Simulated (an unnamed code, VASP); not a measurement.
## Cross-check of SiC between VASP and the unnamed code

One calculation is typed for both programs; each brings its own data sets. How far apart do they land? The cell is generated by rule, not measured, and may not be a known phase. The cell is taken from a series of runs on this material, whose earlier steps may have relaxed, scaled, displaced or heated it; both programs get it as it stands.

Program: the unnamed code. Level of theory: plane waves, with VASP 6.6.1 beside it; LDA. Results are calculated unless marked as measured.

The structure was built from a prototype and need not be the compound's stable phase.

## (1) Starting point

Symmetry: C2, No. 5, monoclinic system. The conventional cell has a = 3.566 Å, b = 3.565 Å, c = 22.138 Å, α = 90.00°, β = 94.21°, γ = 90.00°. Nearest to Si lie 2 C at 1.94 Å and 4 Si at 2.52 Å. Nearest to Si lie 8 Si at 2.51 to 2.70 Å. Si has 8 Si at 2.51 to 2.76 Å nearest. Nearest to Si lie 8 Si at 2.52 to 2.76 Å. Nearest to C lie 2 C at 1.51 Å and 2 Si at 1.94 Å. C has 4 C at 1.51 to 1.55 Å nearest. Farther neighbours are not listed.

Structure file:

```xyz
14
Lattice="2.5149 -0.0058 -0.1750 -0.0058 2.5149 -0.1750 0.3882 0.3882 22.1309" Properties=species:S:1:pos:R:3 pbc="T T T"
Si    1.3947    0.4419   19.8270
Si    1.1022    1.4816   -0.0143
Si    2.3523    1.6497    2.1500
Si    1.4905    1.9019    4.5173
Si    1.7426    1.0400    6.8846
Si    1.9107    2.2901    9.0489
Si    0.8237    2.3916   11.5135
C     2.1833    2.4892   12.8966
C     2.2438    1.2892   13.8085
C     1.0493    1.3551   14.7983
C     1.1072    2.6733   15.5828
C     2.4254    2.7313   16.3672
C     2.4914    1.5367   17.3571
C     1.2913    1.5973   18.2690
```

## (2) VASP: zone-centre phonons, LDA

Second derivatives magnify differences that forces hide, and they need a tight electronic threshold.

Lines of VASP's logs that name or quote its potential files are left out.

INCAR reads:

```
SYSTEM = SiC
PREC = Accurate
ENCUT = 600
EDIFF = 1E-08
NELM = 120
ISMEAR = 0
SIGMA = 0.02
LREAL = .FALSE.
ALGO = Normal
GGA = PW92
NBANDS = 42
LORBIT = 11
LWAVE = .FALSE.
LCHARG = .FALSE.
ISIF = 2
IBRION = 8
LASPH = .TRUE.
GGA_COMPAT = .FALSE.
KPAR = 4
```

POSCAR reads:

```
SiC
1.0
    2.5148738591     -0.0057868602     -0.1750223132
   -0.0057868602      2.5148738591     -0.1750223132
    0.3881967547      0.3881967547     22.1309121921
Si C
7 7
Direct
    0.4158399959      0.0378344213      0.8994854663
    0.4384903185      0.5890035977      0.0074794202
    0.9199412043      0.6412108563      0.1094942502
    0.5612546474      0.7244596383      0.2142857143
    0.6445034294      0.3657730814      0.3190771784
    0.6967106880      0.8472239672      0.4210920083
    0.2478798644      0.8698742898      0.5290859623
    0.7782177943      0.8995792078      0.5960090213
    0.7953874981      0.4166497376      0.6335302381
    0.3140892450      0.4354219414      0.6746005925
    0.3321933443      0.9535209414      0.7142857143
    0.8502923443      0.9716250407      0.7539708361
    0.8690645481      0.4903267876      0.7950411904
    0.3861350779      0.5074964914      0.8325624072
```

KPOINTS reads:

```
Automatic mesh
0
Gamma
8 8 2
0 0 0
```

Potentials, in the order of the species: Si and C (LDA family, release 64).

Started as:

```bash
mpirun -np 4 vasp_std
```

Numbers of over 12 decimals in the logs are rounded to 6 here.

The log of the run:

```text
[banner, memory and clock lines left out]
running    4 mpi-ranks, on    1 nodes
 distrk:  each k-point on    1 cores,    4 groups
 distr:  one band on    1 cores,    1 groups

 POSCAR found type information on POSCAR SiC
 POSCAR found :  2 types and      14 ions
|                                                                             |
|               ----> ADVICE to this user running VASP <----                  |
|                                                                             |
|     You enforced a specific xc type in the INCAR file but a different       |
|     [... a line on the potential file left out ...]
|     I HOPE YOU KNOW WHAT YOU ARE DOING!                                     |
|                                                                             |

 LDA part: xc-table for (Slater(with rela. corr.)+PW92), standard interpolation
 POSCAR, INCAR and KPOINTS ok, starting setup
 FFT: planning ... GRIDC
 FFT: planning ... GRID_SOFT
 FFT: planning ... GRID
 WAVECAR not read
 entering main loop
       N       E                     dE             d eps       ncg     rms          rms(c)
DAV:   1     0.168566250278E+03    0.16857E+03   -0.28091E+04  3528   0.136E+03
DAV:   2    -0.953204759969E+02   -0.26389E+03   -0.24844E+03  4446   0.223E+02
DAV:   3    -0.112657756352E+03   -0.17337E+02   -0.17067E+02  4504   0.543E+01
DAV:   4    -0.112931976198E+03   -0.27422E+00   -0.27342E+00  4512   0.764E+00
DAV:   5    -0.112937608130E+03   -0.56319E-02   -0.56293E-02  4600   0.103E+00    0.158E+01
DAV:   6    -0.124684733399E+03   -0.11747E+02   -0.10399E+02  5104   0.343E+01    0.147E+01
DAV:   7    -0.109832972799E+03    0.14852E+02   -0.99166E+01  5680   0.402E+01    0.853E+00
DAV:   8    -0.108620272769E+03    0.12127E+01   -0.12209E+01  4480   0.104E+01    0.410E+00
DAV:   9    -0.108331785066E+03    0.28849E+00   -0.17846E+00  4392   0.600E+00    0.148E+00
DAV:  10    -0.108327113759E+03    0.46713E-02   -0.43672E-01  4384   0.298E+00    0.874E-01
DAV:  11    -0.108327478578E+03   -0.36482E-03   -0.48338E-02  4320   0.974E-01    0.706E-01
DAV:  12    -0.108327032957E+03    0.44562E-03   -0.12049E-02  4464   0.615E-01    0.310E-01
DAV:  13    -0.108326167623E+03    0.86533E-03   -0.66636E-03  4624   0.438E-01    0.139E-01
DAV:  14    -0.108325965063E+03    0.20256E-03   -0.17468E-03  4320   0.177E-01    0.423E-02
DAV:  15    -0.108325955577E+03    0.94862E-05   -0.19137E-04  4440   0.768E-02    0.249E-02
DAV:  16    -0.108325957035E+03   -0.14579E-05   -0.28839E-05  4232   0.243E-02    0.520E-03
DAV:  17    -0.108325956831E+03    0.20465E-06   -0.16053E-06  4608   0.523E-03    0.278E-03
DAV:  18    -0.108325956663E+03    0.16759E-06   -0.53288E-07  4992   0.467E-03    0.126E-03
DAV:  19    -0.108325956628E+03    0.34552E-07   -0.26642E-07  4384   0.223E-03    0.705E-04
DAV:  20    -0.108325956597E+03    0.31737E-07   -0.26611E-08  3728   0.102E-03    0.386E-04
DAV:  21    -0.108325956563E+03    0.33975E-07   -0.17017E-08  2768   0.587E-04    0.117E-04
DAV:  22    -0.108325956535E+03    0.27757E-07   -0.17677E-09  2360   0.204E-04    0.666E-05
DAV:  23    -0.108325956526E+03    0.90895E-08   -0.19647E-10  2304   0.820E-05
   1 F= -.10832596E+03 E0= -.10832585E+03  d E =-.209423E-03
 Linear response reoptimize wavefunctions to high precision
DAV:   1    -0.108325956505E+03    0.20917E-07   -0.70221E-11  2272   0.394E-05
DAV:   2    -0.108325956505E+03   -0.45020E-10   -0.16253E-11  2192   0.163E-05
 Linear response DOF=          22
 Linear response progress:
  Degree of freedom:   1/ 22
       N       E                     dE             d eps       ncg     rms          rms(c)
RMM:   1    -0.104280298860E-01   -0.10428E-01   -0.89640E-03 11514   0.358E-01
RMM:   2    -0.975118588013E-02    0.67684E-03   -0.45113E-04  8997   0.846E-02    0.626E-02
RMM:   3    -0.976407144727E-02   -0.12886E-04   -0.11662E-04 10121   0.296E-02    0.590E-02
RMM:   4    -0.965487667639E-02    0.10919E-03   -0.56615E-05 10359   0.180E-02    0.361E-02
RMM:   5    -0.960569869125E-02    0.49178E-04   -0.22631E-05 10331   0.126E-02    0.213E-02
RMM:   6    -0.958226464411E-02    0.23434E-04   -0.10424E-05  9940   0.890E-03    0.428E-03
RMM:   7    -0.958476689669E-02   -0.25023E-05   -0.30268E-07 10011   0.213E-03    0.254E-03
RMM:   8    -0.958859548676E-02   -0.38286E-05   -0.15558E-07 10103   0.118E-03    0.109E-03
RMM:   9    -0.958903158761E-02   -0.43610E-06    0.16569E-08 10588   0.490E-04    0.946E-04
RMM:  10    -0.958934435330E-02   -0.31277E-06   -0.21241E-08 10311   0.276E-04    0.119E-04
RMM:  11    -0.958918155716E-02    0.16280E-06   -0.20987E-09 10776   0.127E-04    0.518E-05
RMM:  12    -0.958911468490E-02    0.66872E-07   -0.17929E-08 10967   0.710E-05    0.136E-05
RMM:  13    -0.958909899549E-02    0.15689E-07    0.59105E-10 11446   0.512E-05    0.432E-06
[...]
RMM:  13    -0.145010742998E+00   -0.17679E-06    0.20065E-07 11099   0.184E-04    0.382E-05
RMM:  14    -0.145010848385E+00   -0.10539E-06    0.65359E-07 11430   0.145E-04    0.131E-05
RMM:  15    -0.145010837323E+00    0.11062E-07    0.52871E-07 11849   0.128E-04    0.376E-06
RMM:  16    -0.145010843434E+00   -0.61115E-08    0.53029E-07 12207   0.122E-04    0.178E-06
RMM:  17    -0.145010838508E+00    0.49267E-08    0.53641E-07 12454   0.119E-04    0.608E-07
[...]
RMM:   9    -0.114772026984E+00   -0.31498E-05   -0.20214E-06 10421   0.931E-04    0.534E-04
RMM:  10    -0.114770473191E+00    0.15538E-05   -0.12343E-06 10816   0.467E-04    0.262E-04
RMM:  11    -0.114769262143E+00    0.12110E-05   -0.10692E-06 10632   0.245E-04    0.104E-04
RMM:  12    -0.114768902708E+00    0.35944E-06   -0.34916E-07 11117   0.172E-04    0.241E-05
RMM:  13    -0.114768891110E+00    0.11599E-07   -0.31135E-07 11549   0.133E-04    0.120E-05
RMM:  14    -0.114768869463E+00    0.21647E-07    0.55323E-08 11874   0.122E-04    0.335E-06
RMM:  15    -0.114768859700E+00    0.97623E-08    0.17616E-08 12222   0.119E-04    0.726E-07
 first order change of Fermi-energy   0.24624E-01
 force on displaced ion      10 direction 2 :  -0.054 -36.926  -0.696
 Linear response progress:
  Degree of freedom:  20/ 22
       N       E                     dE             d eps       ncg     rms          rms(c)
RMM:   1    -0.157922955433E+00   -0.15792E+00    0.16725E-01 14718   0.155E+00
RMM:   2    -0.144713692163E+00    0.13209E-01   -0.12546E-02  9465   0.462E-01    0.193E-01
RMM:   3    -0.145480208241E+00   -0.76652E-03   -0.16793E-03 10290   0.128E-01    0.149E-01
RMM:   4    -0.145074833097E+00    0.40538E-03   -0.56005E-04 10519   0.604E-02    0.119E-01
RMM:   5    -0.145014236335E+00    0.60597E-04   -0.24904E-04 10296   0.488E-02    0.499E-02
RMM:   6    -0.145068225005E+00   -0.53989E-04   -0.60793E-05  9932   0.222E-02    0.182E-02
RMM:   7    -0.145105049260E+00   -0.36824E-04   -0.13410E-05 10335   0.108E-02    0.149E-02
RMM:   8    -0.145094443619E+00    0.10606E-04   -0.86121E-06 10481   0.427E-03    0.406E-03
RMM:   9    -0.145085635530E+00    0.88081E-05   -0.34922E-07 10242   0.199E-03    0.214E-03
RMM:  10    -0.145074589662E+00    0.11046E-04    0.11866E-06 10138   0.155E-03    0.544E-04
RMM:  11    -0.145071151704E+00    0.34380E-05    0.75525E-07 10581   0.567E-04    0.167E-04
RMM:  12    -0.145071176290E+00   -0.24586E-07    0.99420E-08 10930   0.284E-04    0.782E-05
RMM:  13    -0.145071439660E+00   -0.26337E-06   -0.38612E-07 11112   0.173E-04    0.169E-05
RMM:  14    -0.145071430078E+00    0.95816E-08   -0.30191E-07 11609   0.140E-04    0.908E-06
RMM:  15    -0.145071415335E+00    0.14743E-07   -0.38158E-07 11914   0.129E-04    0.263E-06
RMM:  16    -0.145071414371E+00    0.96389E-09   -0.43476E-07 12295   0.124E-04    0.947E-07
RMM:  17    -0.145071411307E+00    0.30641E-08   -0.44707E-07 12086   0.123E-04    0.256E-07
RMM:  18    -0.145071411872E+00   -0.56507E-09   -0.42347E-07 11995   0.122E-04    0.167E-07
RMM:  19    -0.145071411643E+00    0.22912E-09   -0.45516E-07 12038   0.122E-04    0.133E-07
RMM:  20    -0.145071411815E+00   -0.17182E-09   -0.43575E-07 12219   0.122E-04    0.936E-08
 first order change of Fermi-energy   0.22047E+00
 force on displaced ion      10 direction 3 :  -1.037  -0.705 -46.910
 Linear response progress:
  Degree of freedom:  21/ 22
       N       E                     dE             d eps       ncg     rms          rms(c)
RMM:   1    -0.127554443303E+00   -0.12755E+00    0.69176E-02 14600   0.135E+00
RMM:   2    -0.114605533022E+00    0.12949E-01   -0.89365E-03  9410   0.376E-01    0.199E-01
RMM:   3    -0.114719416855E+00   -0.11388E-03   -0.84610E-04  9578   0.102E-01    0.107E-01
RMM:   4    -0.115519830407E+00   -0.80041E-03   -0.76101E-04  9849   0.889E-02    0.305E-02
RMM:   5    -0.115478694642E+00    0.41136E-04   -0.24059E-05 10331   0.180E-02    0.154E-02
RMM:   6    -0.115388345460E+00    0.90349E-04   -0.10204E-05 10093   0.101E-02    0.671E-03
RMM:   7    -0.115372845049E+00    0.15500E-04   -0.34168E-06 10218   0.366E-03    0.205E-03
RMM:   8    -0.115381566370E+00   -0.87213E-05   -0.13855E-06 10158   0.141E-03    0.623E-04
RMM:   9    -0.115380255342E+00    0.13110E-05   -0.74697E-07 10930   0.502E-04    0.880E-04
RMM:  10    -0.115378516048E+00    0.17393E-05   -0.74666E-08 10651   0.358E-04    0.189E-04
RMM:  11    -0.115377845921E+00    0.67013E-06   -0.51891E-07 11040   0.224E-04    0.868E-05
RMM:  12    -0.115377595498E+00    0.25042E-06   -0.14834E-07 11103   0.182E-04    0.275E-05
RMM:  13    -0.115377602659E+00   -0.71604E-08   -0.17186E-07 11678   0.145E-04    0.137E-05
RMM:  14    -0.115377544831E+00    0.57828E-07   -0.48505E-08 11935   0.135E-04    0.517E-06
RMM:  15    -0.115377539025E+00    0.58061E-08   -0.95432E-08 12443   0.130E-04    0.997E-07
 first order change of Fermi-energy   0.80494E-02
 force on displaced ion      11 direction 1 : -37.377  -0.055  -0.828
 Linear response progress:
  Degree of freedom:  22/ 22
       N       E                     dE             d eps       ncg     rms          rms(c)
RMM:   1    -0.158609452503E+00   -0.15861E+00    0.18249E-01 14958   0.154E+00
RMM:   2    -0.145267881009E+00    0.13342E-01   -0.12959E-02  9521   0.454E-01    0.193E-01
RMM:   3    -0.145140961512E+00    0.12692E-03   -0.16172E-03  9853   0.126E-01    0.106E-01
RMM:   4    -0.146036553243E+00   -0.89559E-03   -0.54048E-04 10702   0.662E-02    0.110E-01
RMM:   5    -0.145538850853E+00    0.49770E-03   -0.27318E-04 10507   0.398E-02    0.334E-02
RMM:   6    -0.145586338846E+00   -0.47488E-04   -0.61129E-05 10156   0.190E-02    0.195E-02
RMM:   7    -0.145597250778E+00   -0.10912E-04   -0.33935E-05  9997   0.949E-03    0.436E-03
RMM:   8    -0.145584952713E+00    0.12298E-04   -0.75540E-06 10400   0.379E-03    0.193E-03
RMM:   9    -0.145578422599E+00    0.65301E-05    0.19514E-07 10564   0.127E-03    0.250E-03
RMM:  10    -0.145570790596E+00    0.76320E-05   -0.12630E-06 10391   0.904E-04    0.395E-04
RMM:  11    -0.145570398342E+00    0.39225E-06   -0.14857E-06 10826   0.585E-04    0.144E-04
RMM:  12    -0.145570876853E+00   -0.47851E-06   -0.59977E-07 10674   0.265E-04    0.555E-05
RMM:  13    -0.145570821876E+00    0.54978E-07   -0.72276E-07 11278   0.154E-04    0.210E-05
RMM:  14    -0.145570793602E+00    0.28273E-07   -0.49629E-07 11661   0.132E-04    0.834E-06
RMM:  15    -0.145570786918E+00    0.66840E-08   -0.50875E-07 12033   0.124E-04    0.326E-06
RMM:  16    -0.145570785221E+00    0.16969E-08   -0.43168E-07 12357   0.121E-04    0.933E-07
RMM:  17    -0.145570784471E+00    0.75017E-09   -0.50466E-07 12360   0.120E-04    0.328E-07
RMM:  18    -0.145570784583E+00   -0.11134E-09   -0.47441E-07 12161   0.119E-04    0.145E-07
RMM:  19    -0.145570784785E+00   -0.20201E-09   -0.49473E-07 12198   0.119E-04    0.581E-08
 first order change of Fermi-energy  -0.61796E-04
 force on displaced ion      11 direction 3 :  -0.831  -0.839 -49.111
 Linear response finished
```

[end of part 1 of 3]

[Lines on the potential files, build, host, timing and source positions are cut from VASP's logs without a mark.]

[Logs are printed without paths, hosts, clocks, repeated set-up lines and the standing remarks that a program may print on its own settings, such as how far it seeks lower states.]

[Hosts, paths, dates, database ids (printed as entryN), source tags and the programs' standing remarks are cut or masked in the printed files.]

[VASP runs that did not converge can be left out without a line of their own.]
